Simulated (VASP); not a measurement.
Level of theory: LDA (Ceperley-Alder, Perdew-Zunger), VASP's LDA PAW potentials (set 64) (plane waves; VASP).

VASP input:

INCAR:
```
! general
SYSTEM  = MnPt3
PREC    = Accurate
ENCUT   = 300
LREAL   = F
LASPH   = T

! electronic loop
EDIFF   = 1E-6
NELM    = 100
ALGO    = Normal
LMAXMIX = 6

! smearing
ISMEAR  = -1
SIGMA   = 0.1

! spin
ISPIN   = 2

! ions
ISIF    = 2

! output
LWAVE   = F
LCHARG  = F
LORBIT  = 11
```

### KPOINTS
```
Automatic mesh
0
Gamma
9 9 9
0 0 0
```

### POSCAR
```
MnPt3
1
    3.9575000000     0.0000000000     0.0000000000
    0.0000000000     3.9575000000     0.0000000000
    0.0000000000     0.0000000000     3.9575000000
Mn Pt
1 3
Direct
  0.0000000000   0.0000000000   0.0000000000
  0.0000000000   0.5000000000   0.5000000000
  0.5000000000   0.0000000000   0.5000000000
  0.5000000000   0.5000000000   0.0000000000
```

POTCAR, in this order: Mn_pv Pt (LDA.64 set). Program: vasp_std. The INCAR's line for the spin-polarised start is left out here.

What VASP printed:

File OUTCAR:
```
 ion  position               nearest neighbor table
   1  0.000  0.000  0.000-   2 2.80   3 2.80   4 2.80   2 2.80   3 2.80   2 2.80   4 2.80   2 2.80
                             3 2.80   4 2.80   3 2.80   4 2.80
   2  0.000  0.500  0.500-   1 2.80   3 2.80   4 2.80   1 2.80   4 2.80   1 2.80   3 2.80   1 2.80
                             3 2.80   4 2.80   4 2.80   3 2.80
   3  0.500  0.000  0.500-   1 2.80   2 2.80   4 2.80   1 2.80   4 2.80   2 2.80   4 2.80   4 2.80
                             1 2.80   2 2.80   1 2.80   2 2.80
   4  0.500  0.500  0.000-   1 2.80   2 2.80   3 2.80   2 2.80   3 2.80   1 2.80   3 2.80   3 2.80
                             1 2.80   2 2.80   2 2.80   1 2.80
  LATTYP: Found a simple cubic cell.
 ALAT       =     3.9575000000
 Subroutine PRICEL returns:
 Original cell was already a primitive cell.
 Subroutine GETGRP returns: Found 48 space group operations
The static configuration has the point symmetry O_h .
The dynamic configuration has the point symmetry O_h .
The overall configuration has the point symmetry O_h .
 Subroutine INISYM returns: Found 48 space group operations
 Subroutine IBZKPT returns following result:
 Found     35 irreducible k-points:

 Following reciprocal coordinates:
            Coordinates               Weight
  0.000000  0.000000  0.000000      1.000000
  0.111111  0.000000  0.000000      6.000000
  0.222222  0.000000  0.000000      6.000000
  0.333333  0.000000  0.000000      6.000000
  0.444444  0.000000  0.000000      6.000000
  0.111111  0.111111  0.000000     12.000000
  0.222222  0.111111  0.000000     24.000000
  0.333333  0.111111  0.000000     24.000000
  0.444444  0.111111  0.000000     24.000000
  0.222222  0.222222  0.000000     12.000000
  0.333333  0.222222  0.000000     24.000000
  0.444444  0.222222  0.000000     24.000000
  0.333333  0.333333  0.000000     12.000000
  0.444444  0.333333  0.000000     24.000000
  0.444444  0.444444  0.000000     12.000000
  0.111111  0.111111  0.111111      8.000000
  0.222222  0.111111  0.111111     24.000000
...
```

### OSZICAR
```
       N       E                     dE             d eps       ncg     rms          rms(c)
DAV:   1     0.241271990586E+03    0.24127E+03   -0.16649E+04  4303   0.112E+03
DAV:   2    -0.223453882981E+02   -0.26362E+03   -0.25158E+03  4092   0.317E+02
DAV:   3    -0.356453280510E+02   -0.13300E+02   -0.12413E+02  4412   0.723E+01
DAV:   4    -0.359553194690E+02   -0.30999E+00   -0.30813E+00  4090   0.105E+01
DAV:   5    -0.359606414263E+02   -0.53220E-02   -0.53204E-02  4068   0.150E+00    0.232E+01
DAV:   6    -0.437185536146E+02   -0.77579E+01   -0.87394E+01  4255   0.638E+01    0.449E+01
DAV:   7    -0.330969705659E+02    0.10622E+02   -0.31234E+01  4509   0.807E+01    0.128E+01
DAV:   8    -0.330863220641E+02    0.10649E-01   -0.23241E+00  3820   0.108E+01    0.584E+00
DAV:   9    -0.332225131414E+02   -0.13619E+00   -0.27469E-01  4855   0.445E+00    0.293E+00
DAV:  10    -0.332288343671E+02   -0.63212E-02   -0.19629E-02  4118   0.127E+00    0.132E+00
DAV:  11    -0.332299099500E+02   -0.10756E-02   -0.10552E-02  4417   0.634E-01    0.464E-01
DAV:  12    -0.332298376945E+02    0.72255E-04   -0.82239E-04  4020   0.250E-01    0.199E-01
DAV:  13    -0.332296711443E+02    0.16655E-03   -0.21321E-04  4714   0.169E-01    0.765E-02
DAV:  14    -0.332296581102E+02    0.13034E-04   -0.62283E-05  4322   0.800E-02    0.211E-02
DAV:  15    -0.332296552314E+02    0.28787E-05   -0.93229E-06  4368   0.245E-02    0.744E-03
DAV:  16    -0.332296550728E+02    0.15862E-06   -0.78907E-07  1929   0.641E-03
   1 F= -.33229655E+02 E0= -.33168695E+02  d E =-.121920E+00  mag=     4.1704
```

**OUTCAR**
```
------------------------ aborting loop because EDIFF is reached ----------------------------------------
  FORCE on cell =-STRESS in cart. coord.  units (eV):
  Direction    XX          YY          ZZ          XY          YZ          ZX
  --------------------------------------------------------------------------------------
  Total       -7.5091363     -7.5091363     -7.5091363     -0.0000000     -0.0000000     -0.0000000
  in kB     -194.1054813   -194.1054813   -194.1054813     -0.0000000     -0.0000000     -0.0000000
  external PRESSURE =    -194.1054813 kB  Pullay stress =       0.0000000 kB
  volume of cell :       61.98
      direct lattice vectors                 reciprocal lattice vectors
     3.957500000  0.000000000  0.000000000     0.252684776  0.000000000  0.000000000
     0.000000000  3.957500000  0.000000000     0.000000000  0.252684776  0.000000000
     0.000000000  0.000000000  3.957500000     0.000000000  0.000000000  0.252684776
 POSITION                                       TOTAL-FORCE (eV/Angst)
 -----------------------------------------------------------------------------------
      0.00000      0.00000      0.00000         0.000000      0.000000      0.000000
      0.00000      1.97875      1.97875         0.000000      0.000000      0.000000
      1.97875      0.00000      1.97875         0.000000      0.000000      0.000000
      1.97875      1.97875      0.00000         0.000000      0.000000      0.000000
 -----------------------------------------------------------------------------------
    total drift:                                0.000000     -0.000000     -0.000000
  FREE ENERGIE OF THE ION-ELECTRON SYSTEM (eV)
  ---------------------------------------------------
  free  energy   TOTEN  =       -33.2296550728 eV

  energy  without entropy=      -33.1077351701  energy(sigma->0) =      -33.16869512

 total charge

# of ion       s       p       d       tot
------------------------------------------
    1        0.284   6.226   4.942  11.452
    2        0.653   0.570   8.008   9.231
    3        0.653   0.570   8.008   9.231
    4        0.653   0.570   8.008   9.231
--------------------------------------------------
tot          2.243   7.936  28.966  39.145

 magnetization (x)

# of ion       s       p       d       tot
------------------------------------------
    1        0.013   0.024   3.622   3.659
    2       -0.016  -0.023   0.160   0.121
    3       -0.016  -0.023   0.160   0.121
    4       -0.016  -0.023   0.160   0.121
--------------------------------------------------
tot         -0.034  -0.044   4.102   4.023
```
(Selected blocks of OUTCAR.)

At this cut-off the stress carries a Pulay error, which pulls relaxed volumes low. The run has a spin-polarised start. Only Mn was given a starting moment (4 μB; Pt started at zero). With one Mn per cell, the Mn moments are all parallel, and other spin orders were not tried in this run.

The structure comes from a computed database's MnPt3 entry (Pm-3m); how it stands against other phases isn't given here. The cell was not relaxed at this level.
